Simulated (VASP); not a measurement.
Set up this calculation in VASP 6.6.1, as the native input.

```
Task                   : single point
Functional             : PBE
Potentials or basis    : VASP PAW PBE potentials, release 64 (Os, Hf_pv)
Cutoff                 : 520 eV
k mesh                 : 4 × 3 × 1
Occupations            : methfessel-paxton, width 0.15 eV
Spin                   : no spin polarisation
Dipole correction      : no
Further INCAR settings : ALGO = Fast; EDIFF = 1e-06; NBANDS = 36
```

The structure of HfOs lies in POSCAR:

```
HfOs
1.0
    3.3822710000      0.0000000000      0.0000000000
    0.1330420000      4.6227220000      0.0000000000
    0.0000000000      0.0000000000     14.1097480000
Os Hf
3 3
Direct
    0.4743758146      0.7415661162      0.0905895697
    0.5154660119      0.2387986991      0.2372970800
    0.5199216848      0.7204489043      0.3877795691
    0.9971667791      0.2467771153      0.0724436042
   -0.0013460177      0.7204837323      0.2391978227
    0.0169884511      0.2206029262      0.4019977536
```

The cell was built by a generator and needn't be a form met in nature.

The input as run:

INCAR

```
  ALGO = Fast
  EDIFF = 1E-6
  ENCUT = 520
  GGA = PE
  ISIF = 2
  ISMEAR = 1
  LASPH = T
  LCHARG = T
  LELF = T
  LREAL = F
  LVHAR = T
  LWAVE = F
  NBANDS = 36
  NELM = 100
  PREC = Accurate
  SIGMA = 0.15
```

KPOINTS

```
k-points
0
Gamma
  4 3 1
```

Potentials or basis: VASP PAW PBE potentials, release 64 (Os, Hf_pv).

Command:

```sh
$ cat potpaw_PBE.64/Os/POTCAR potpaw_PBE.64/Hf_pv/POTCAR > POTCAR
$ mpirun -np 1 vasp_std > vasp.out
```

It gave:

```
Largest force          : 1.086 eV/Å
Band gap on the k mesh : none (metal or under the smearing width)
```

Caveat: the k mesh is coarse (spacing up to 0.46 Å⁻¹), so the values aren't converged.

Wall time 110 s on 1 thread of Intel(R) Xeon(R) Platinum 8488C (Sapphire Rapids), on a shared host, peak memory 0.33 GiB.
